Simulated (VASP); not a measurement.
# InGaO (P6_3/mmc) in VASP: further runs

Runs on InGaO. Level: PBE. Tasks: relaxation of cell and atoms.

Program: VASP 6.6.1. These are calculated values, not measurements. Logs are shortened: lines on timing, memory, paths and dates and some standing lists are left out, and cuts for length are marked.

**1. The structure**

The structure is hexagonal, space group P6_3/mmc (No. 194). The conventional cell has a = 4.069 Å, b = 4.069 Å, c = 7.436 Å, α = 90.00°, β = 90.00°, γ = 120.00°. In (site symmetry -3m) is surrounded by 2 O at 1.86 Å. Around Ga (site symmetry -6m2) lie 3 O at 2.35 Å. O (site symmetry -6m2) has 2 In at 1.86 Å as nearest neighbours.

The cell was built by a generator and needn't be a form met in nature.

**2. Relaxation of cell and atoms, PBE**

Input file INCAR:

```
SYSTEM = InGaO
ALGO     = Fast           ! electronic algorithm
EDIFF    = 1E-4           ! SCF threshold, eV
EDIFFG   = -0.08          ! ionic threshold
ENCUT    = 520            ! plane-wave cutoff, eV
GGA      = PE             ! functional
IBRION   = 2              ! ionic algorithm
ISIF     = 3              ! what is computed and relaxed
ISMEAR   = 0              ! smearing method
LASPH    = .True.         ! aspherical terms in the spheres
LCHARG   = .False.        ! write CHGCAR
LREAL    = .False.        ! projectors in reciprocal space
LWAVE    = .False.        ! write WAVECAR
NELM     = 60             ! most SCF steps
NSW      = 24             ! ionic steps
PREC     = Normal         ! precision mode
SIGMA    = 0.15           ! smearing width, eV
```

Input file KPOINTS:

```
k-points
0
Gamma
  4 4 2
  0 0 0
```

Input file POSCAR:

```
InGaO
1.0
    4.0692858700      0.0000000000      0.0000000000
   -2.0346429400      3.5241049400      0.0000000000
    0.0000000000      0.0000000000      7.4357603200
In Ga O
2 2 2
Direct
    0.0000000000      0.0000000000      0.0000000000
    0.0000000000      0.0000000000      0.5000000000
    0.6666666700      0.3333333300      0.2500000000
    0.3333333300      0.6666666700      0.7500000000
    0.0000000000      0.0000000000      0.2500000000
    0.0000000000      0.0000000000      0.7500000000
```

Potentials or basis: VASP PAW PBE potentials, release 64 (In_d, Ga_d, O).

The run is started by

```sh
$ cat potpaw_PBE.64/In_d/POTCAR potpaw_PBE.64/Ga_d/POTCAR potpaw_PBE.64/O/POTCAR > POTCAR
$ mpirun -np 1 vasp_std > vasp.out
```

OUTCAR:

```text
SYSTEM = InGaO
   EDIFF = 1E-4
   EDIFFG = -0.08
   ENCUT = 520
   GGA = PE
   IBRION = 2
   ISIF = 3
   ISMEAR = 0
   LASPH = .True.
   LREAL = .False.
   NELM = 60
   NSW = 24
   PREC = Normal

 ion  position               nearest neighbor table
   1  0.000  0.000  0.000-   5 1.86   6 1.86   3 3.00   4 3.00   3 3.00   4 3.00   3 3.00   4 3.00
                             2 3.72   2 3.72
   2  0.000  0.000  0.500-   5 1.86   6 1.86   3 3.00   4 3.00   3 3.00   4 3.00   3 3.00   4 3.00
                             1 3.72   1 3.72
   3  0.667  0.333  0.250-   5 2.35   5 2.35   5 2.35   1 3.00   2 3.00   2 3.00   1 3.00   2 3.00
                             1 3.00
   4  0.333  0.667  0.750-   6 2.35   6 2.35   6 2.35   1 3.00   2 3.00   2 3.00   1 3.00   2 3.00
                             1 3.00
   5  0.000  0.000  0.250-   1 1.86   2 1.86   3 2.35   3 2.35   3 2.35
   6  0.000  0.000  0.750-   1 1.86   2 1.86   4 2.35   4 2.35   4 2.35

  LATTYP: Found a hexagonal cell.
 ALAT       =     4.0692858700
 C/A-ratio  =     1.8272887572

  Lattice vectors:

 A1 = (   4.0692858700,   0.0000000000,   0.0000000000)
 A2 = (  -2.0346429400,   3.5241049400,   0.0000000000)
 A3 = (   0.0000000000,   0.0000000000,   7.4357603200)

Analysis of symmetry for initial positions (statically):
=====================================================================
 Subroutine PRICEL returns:
 Original cell was already a primitive cell.

 Routine SETGRP: Setting up the symmetry group for a
 hexagonal supercell.

 Subroutine GETGRP returns: Found 24 space group operations
 (whereof 12 operations were pure point group operations)
 out of a pool of 24 trial point group operations.

The static configuration has the point symmetry D_3d.
 The point group associated with its full space group is D_6h.

Analysis of symmetry for dynamics (positions and initial velocities):
=====================================================================
 Subroutine PRICEL returns:
 Original cell was already a primitive cell.

 Routine SETGRP: Setting up the symmetry group for a
 hexagonal supercell.

 Subroutine GETGRP returns: Found 24 space group operations
 (whereof 12 operations were pure point group operations)
 out of a pool of 24 trial point group operations.

The dynamic configuration has the point symmetry D_3d.
 The point group associated with its full space group is D_6h.

 Subroutine INISYM returns: Found 24 space group operations
 (whereof 12 operations are pure point group operations),
 and found     1 'primitive' translations
[... 81 lines left out ...]
   LNONCOLLINEAR =      F non collinear calculations
   LSORBIT =      F    spin-orbit coupling
   LASPH  =      T    aspherical Exc in radial PAW
   ENCUT  =  520.0 eV  38.22 Ry    6.18 a.u.   7.57  7.57 13.83*2*pi/ulx,y,z
   NELM   =     60;   NELMIN=  2; NELMDL= -5     # of ELM steps
   EDIFF  = 0.1E-03   stopping-criterion for ELM
   LREAL  =      F    real-space projection
   EDIFFG = -.8E-01   stopping-criterion for IOM
   NSW    =     24    number of steps for IOM
   IBRION =      2    ionic relax: 0-MD 1-quasi-New 2-CG
   NFREE  =      1    steps in history (QN), initial steepest desc. (CG)
   ISIF   =      3    stress and relaxation
   ISYM   =      2    0-nonsym 1-usesym 2-fastsym
   POTIM  = 0.5000    time-step for ionic-motion
   TEBEG  =    0.0;   TEEND  =   0.0 temperature during run
   PSTRESS=    0.0 pullay stress
   NELECT =      64.0000    total number of electrons
   NUPDOWN=      -1.0000    fix difference up-down
   EMIN   =  10.00;   EMAX   =-10.00  energy-range for DOS
   EFERMI =   0.00;   METHOD = LEGACY
   ISMEAR =     0;   SIGMA  =   0.15  broadening in eV -4-tet -1-fermi 0-gaus
   EFERMI_NEDOS =   21; number of points for ismear=-14 and -15
   IALGO  =     68    algorithm
   IMIX   =      4    mixing-type and parameters
     AMIX     =   0.40;   BMIX     =  1.00
     AMIX_MAG =   1.60;   BMIX_MAG =  1.00
  volume/ion in A,a.u.               =      17.77       119.93
  Fermi-wavevector in a.u.,A,eV,Ry     =   1.380927  2.609573 25.945753  1.906959
  Thomas-Fermi vector in A             =   2.505759
   LORBIT       =      0    0 simple, 1 ext, 2 COOP (PROOUT), +10 PAW based schemes
   GGA     = PE    functional components
   LHFCALC =     F    Hartree Fock is set to
   AEXX    =    0.0000 exact exchange contribution
   IVDW    =     0    specifies the selected vdW correction
   LEPSILON=     F    determine dielectric tensor
   LRPA    =     F    only Hartree local field effects (RPA)
 conjugate gradient relaxation of ions
 non-spin polarized calculation
 RMM-DIIS sequential band-by-band and
 Gauss-broadening in eV      SIGMA  =   0.15
  energy-cutoff  :      520.00
  volume of cell :      106.63
 maximum number of plane-waves:      2892
   NGX = 15   NGY = 15   NGZ = 27

--------------------------------------- Ionic step        1  -------------------------------------------

 number of electron      64.0000000 magnetization

 Free energy of the ion-electron system (eV)
  ---------------------------------------------------
  ext. energy  EPLUGINS =         0.00000000
  ---------------------------------------------------
  free energy    TOTEN  =       -19.09332185 eV

  energy without entropy =      -19.08552153  energy(sigma->0) =      -19.08942169

------------------------ aborting loop because EDIFF is reached ----------------------------------------

  FORCE on cell =-STRESS in cart. coord.  units (eV):
  Direction    XX          YY          ZZ          XY          YZ          ZX
  --------------------------------------------------------------------------------------
  -------------------------------------------------------------------------------------
  Total        5.7457354      5.7457354     42.5309487     -0.0000000     -0.0000000      0.0000000
  in kB       86.3304076     86.3304076    639.0329288     -0.0000001     -0.0000000      0.0000000
  external PRESSURE =     270.5645813 kB  Pullay stress =       0.0000000 kB
[... 774 lines left out ...]
     37       8.2947      0.00000
     38       8.2947      0.00000

[... ionic steps 4 to 17 ...]

--------------------------------------- Ionic step       18  -------------------------------------------

 number of electron      63.9999781 magnetization

------------------------ aborting loop because EDIFF is reached ----------------------------------------
[... 75 lines left out ...]
--------------------------------------- Ionic step       20  -------------------------------------------

 number of electron      63.9999786 magnetization

 Free energy of the ion-electron system (eV)
  ---------------------------------------------------
  ext. energy  EPLUGINS =         0.00000000
  ---------------------------------------------------
  free energy    TOTEN  =       -23.11294467 eV

  energy without entropy =      -23.07189496  energy(sigma->0) =      -23.09241981

 E-fermi :   6.0162     XC(G=0): -10.2255

 val. band max:        6.0083946388   @ k =   0.2500   0.2500   0.0000
 cond. band min:       6.1533179862   @ k =   0.2500   0.2500   0.0000
 fundamental gap:      0.1449233474
 Fermi energy:         6.0161512082
[... 359 lines left out ...]
  FREE ENERGIE OF THE ION-ELECTRON SYSTEM (eV)
  ---------------------------------------------------
  free  energy   TOTEN  =       -23.1129446653 eV

  energy  without entropy=      -23.0718949557  energy(sigma->0) =      -23.09241981

 reached required accuracy - stopping structural energy minimisation
```

OSZICAR:

```text
N       E                     dE             d eps       ncg     rms          rms(c)
DAV:   1     0.717737557630E+03    0.71774E+03   -0.30941E+04   620   0.272E+03
DAV:   2     0.117268179984E+03   -0.60047E+03   -0.57995E+03   608   0.641E+02
DAV:   3    -0.133959192881E+02   -0.13066E+03   -0.12542E+03   728   0.245E+02
DAV:   4    -0.234159323874E+02   -0.10020E+02   -0.98206E+01   804   0.684E+01
[... 211 lines left out ...]
  19 F= -.23112624E+02 E0= -.23092147E+02  d E =-.283229E+00
       N       E                     dE             d eps       ncg     rms          rms(c)
DAV:   1    -0.231130964208E+02   -0.40432E-03   -0.53636E-03   700   0.641E-01    0.749E-02
RMM:   2    -0.231129930219E+02    0.10340E-03   -0.32782E-04   474   0.182E-01    0.410E-02
RMM:   3    -0.231129446653E+02    0.48357E-04   -0.10196E-04   332   0.767E-02
  20 F= -.23112945E+02 E0= -.23092420E+02  d E =-.320491E-03
```

CONTCAR:

```text
InGaO
   1.00000000000000
     3.5871893371764112    0.0000000007905576   -0.0000000000000000
    -1.7935946723112024    3.1065970945856360   -0.0000000000000000
    -0.0000000000000000   -0.0000000000000000   10.1516975268476628
  In              Ga              O
     2     2     2
Direct
     0.0000000000000000    0.0000000000000000    0.0000000000000000
     0.0000000000000000    0.0000000000000000    0.5000000000000000
     0.6666666699999979    0.3333333300000021    0.2500000000000000
     0.3333333300000021    0.6666666699999979    0.7500000000000000
     0.0000000000000000    1.0000000000000000    0.2500000000000000
     1.0000000000000000    0.0000000000000000    0.7500000000000000

  0.00000000E+00  0.00000000E+00  0.00000000E+00
  0.00000000E+00  0.00000000E+00  0.00000000E+00
  0.00000000E+00  0.00000000E+00  0.00000000E+00
  0.00000000E+00  0.00000000E+00  0.00000000E+00
  0.00000000E+00  0.00000000E+00  0.00000000E+00
  0.00000000E+00  0.00000000E+00  0.00000000E+00
```

Run time: 6.9 min. Hardware: 1 thread of Intel Xeon Platinum 8259CL at 2.50GHz (Skylake/Cascade Lake), shared host; peak memory 0.18 GiB.

Results:

```yaml
Free_energy: -23.1129 eV
Relaxed_volume: 18.86 Å³/atom
Relaxed_cell: a = 3.587 Å, b = 3.587 Å, c = 10.152 Å, α = 90.00°, β = 90.00°, γ = 120.00°
Space_group_after_relaxing_to_0.05_Å: P6_3/mmc (No. 194)
Energy_gained_by_relaxing: 669.9 meV/atom
Ionic_steps: 20
Pressure_after_relaxing: -0.2 GPa
Band_gap_on_the_k_mesh: none (metal or under the smearing width)
```

Step by step:
```
step  energy change (eV)  largest force (eV/Å)  pressure (GPa)  volume (Å³)
   1              0.0000                0.0000           27.06       106.63
   2             -2.3699                0.0000           -8.49       156.63
   3             -3.2332                0.0000           -0.57       133.21
   4             -3.2341                0.0000           -1.31       134.82
   5             -3.2352                0.0000           -1.19       134.23
   6             -3.2832                0.0000           -0.67       131.41
   7             -3.4299                0.0000            0.48       123.04
   8             -3.6624                0.0000            5.43       106.73
   9             -3.6746                0.0000            5.24       106.39
  10             -3.7054                0.0000            5.55       105.37
  11             -3.7363                0.0000            6.51       103.31
  12             -3.7361                0.0000            6.91       102.63
  13             -3.7692                0.0000            6.23       103.24
  14             -3.8555                0.0000            5.08       105.08
  15             -3.9732                0.0000            2.44       108.81
  16             -3.9910                0.0000           -2.63       116.49
  17             -4.0191                0.0000            0.19       112.81
  18             -4.0191                0.0000           -0.48       113.38
  19             -4.0193                0.0000            0.21       113.16
  20             -4.0196                0.0000           -0.18       113.13
```

Final structure:
```yaml
crystal:
  lattice:
    - [3.58719, 0.00000, 0.00000]
    - [-1.79359, 3.10660, 0.00000]
    - [0.00000, 0.00000, 10.15170]
  atoms:
    - { symbol: In, position: [0.00000, 0.00000, 0.00000] }
    - { symbol: In, position: [0.00000, 0.00000, 0.50000] }
    - { symbol: Ga, position: [0.66667, 0.33333, 0.25000] }
    - { symbol: Ga, position: [0.33333, 0.66667, 0.75000] }
    - { symbol: O, position: [0.00000, 0.00000, 0.25000] }
    - { symbol: O, position: [0.00000, 0.00000, 0.75000] }
```

Caveat: the k mesh is coarse (spacing up to 0.45 Å⁻¹), so the values aren't converged; the relaxation stopped at a loose force limit of 0.08 eV/Å, so its end isn't a converged minimum.

[end of part 1 of 2]
